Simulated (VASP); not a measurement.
A convergence study with VASP on CdF₂ (fluorite): a few settings are varied, all else stays as given below, so the limit is that of these other settings. The cell's lengths are 1 % over those of the tabulated start and one atom is moved, so it is off equilibrium.

```
CELL_PARAMETERS angstrom
      0.00000     2.72195     2.72195
      2.72195     0.00000     2.72195
      2.72195     2.72195     0.00000
ATOMIC_POSITIONS crystal
  Cd 0.00000 0.00000 0.00000
  F  0.25000 0.25000 0.25000
  F  0.73887 0.76113 0.76113
```

Method: PBE GGA, VASP's PBE PAW potentials (set 64) (plane waves; VASP). The last row used: 900 eV cut-off, 6×6×6 Γ-centred mesh, Gaussian smearing of 0.050 eV, potentials Cd F_h.

Gaps are read on the run's mesh, which can miss a band edge. Energies of different potentials or hybrids have different zeros.

```json
[
 {"setting": "ENCUT = 300, POTCAR Cd F", "E (eV/atom)": "…", "pressure (GPa)": "…", "largest force (eV/Å)": "…", "gap on the mesh (eV)": "…", "plane waves": "531"},
 {"setting": "ENCUT = 400, POTCAR Cd F", "E (eV/atom)": "-3.6390", "pressure (GPa)": "-6.72", "largest force (eV/Å)": "0.274", "gap on the mesh (eV)": "3.003", "plane waves": "754"},
 {"setting": "ENCUT = 520, POTCAR Cd F", "E (eV/atom)": "-3.6291", "pressure (GPa)": "2.74", "largest force (eV/Å)": "0.268", "gap on the mesh (eV)": "2.976", "plane waves": "1106"},
 {"setting": "ENCUT = 700, POTCAR Cd F", "E (eV/atom)": "…", "pressure (GPa)": "…", "largest force (eV/Å)": "0.267", "gap on the mesh (eV)": "2.980", "plane waves": "1714"},
 {"setting": "ENCUT = 900, POTCAR Cd F", "E (eV/atom)": "-3.6324", "pressure (GPa)": "2.95", "largest force (eV/Å)": "0.267", "gap on the mesh (eV)": "2.980", "plane waves": "2497"},
 {"setting": "ENCUT = 300, POTCAR Cd_sv_GW F", "E (eV/atom)": "-3.5495", "pressure (GPa)": "-127.37", "largest force (eV/Å)": "0.184", "gap on the mesh (eV)": "3.030", "plane waves": "531"},
 {"setting": "ENCUT = 400, POTCAR Cd_sv_GW F", "E (eV/atom)": "-3.6704", "pressure (GPa)": "-7.23", "largest force (eV/Å)": "0.267", "gap on the mesh (eV)": "3.017", "plane waves": "754"},
 {"setting": "ENCUT = 520, POTCAR Cd_sv_GW F", "E (eV/atom)": "-3.6633", "pressure (GPa)": "0.36", "largest force (eV/Å)": "0.257", "gap on the mesh (eV)": "2.991", "plane waves": "1106"},
 {"setting": "ENCUT = 700, POTCAR Cd_sv_GW F", "E (eV/atom)": "-3.6676", "pressure (GPa)": "1.70", "largest force (eV/Å)": "0.255", "gap on the mesh (eV)": "2.996", "plane waves": "1714"},
 {"setting": "ENCUT = 900, POTCAR Cd_sv_GW F", "E (eV/atom)": "-3.6680", "pressure (GPa)": "2.02", "largest force (eV/Å)": "0.255", "gap on the mesh (eV)": "2.997", "plane waves": "2497"},
 {"setting": "ENCUT = 300, POTCAR Cd F_s", "E (eV/atom)": "-3.6239", "pressure (GPa)": "-0.01", "largest force (eV/Å)": "0.265", "gap on the mesh (eV)": "2.972", "plane waves": "531"},
 {"setting": "ENCUT = 400, POTCAR Cd F_s", "E (eV/atom)": "-3.6245", "pressure (GPa)": "2.31", "largest force (eV/Å)": "0.270", "gap on the mesh (eV)": "2.969", "plane waves": "754"},
 {"setting": "ENCUT = 520, POTCAR Cd F_s", "E (eV/atom)": "-3.6283", "pressure (GPa)": "2.80", "largest force (eV/Å)": "0.269", "gap on the mesh (eV)": "2.974", "plane waves": "1106"},
 {"setting": "ENCUT = 700, POTCAR Cd F_s", "E (eV/atom)": "-3.6289", "pressure (GPa)": "3.07", "largest force (eV/Å)": "0.269", "gap on the mesh (eV)": "2.975", "plane waves": "1714"},
 {"setting": "ENCUT = 900, POTCAR Cd F_s", "E (eV/atom)": "-3.6290", "pressure (GPa)": "3.08", "largest force (eV/Å)": "0.269", "gap on the mesh (eV)": "2.975", "plane waves": "2497"},
 {"setting": "ENCUT = 300, POTCAR Cd F_h", "E (eV/atom)": "-0.8807", "pressure (GPa)": "-399.04", "largest force (eV/Å)": "0.203", "gap on the mesh (eV)": "1.047", "plane waves": "531"},
 {"setting": "ENCUT = 400, POTCAR Cd F_h", "E (eV/atom)": "-2.3330", "pressure (GPa)": "-247.76", "largest force (eV/Å)": "0.484", "gap on the mesh (eV)": "2.363", "plane waves": "754"},
 {"setting": "ENCUT = 520, POTCAR Cd F_h", "E (eV/atom)": "-3.3312", "pressure (GPa)": "-102.42", "largest force (eV/Å)": "0.190", "gap on the mesh (eV)": "2.782", "plane waves": "1106"},
 {"setting": "ENCUT = 700, POTCAR Cd F_h", "E (eV/atom)": "-3.6164", "pressure (GPa)": "-14.98", "largest force (eV/Å)": "0.258", "gap on the mesh (eV)": "2.964", "plane waves": "1714"},
 {"setting": "ENCUT = 900, POTCAR Cd F_h", "E (eV/atom)": "-3.6336", "pressure (GPa)": "2.16", "largest force (eV/Å)": "0.266", "gap on the mesh (eV)": "2.980", "plane waves": "2497"}
]
```

Fill in the missing entries.

- ENCUT = 700, POTCAR Cd F, E (eV/atom): -3.6319
- ENCUT = 700, POTCAR Cd F, pressure (GPa): 2.55
- ENCUT = 300, POTCAR Cd F, E (eV/atom): -3.7232
- ENCUT = 300, POTCAR Cd F, pressure (GPa): -61.60
- ENCUT = 300, POTCAR Cd F, largest force (eV/Å): 0.199
- ENCUT = 300, POTCAR Cd F, gap on the mesh (eV): 3.065

Left out are rungs that failed or repeat a setting and relaxations that didn't move; long series are thinned to 24 rows.

The compound is CdF2 in the fluorite structure. The cell was not relaxed at this level, it is distorted from the ideal structure.
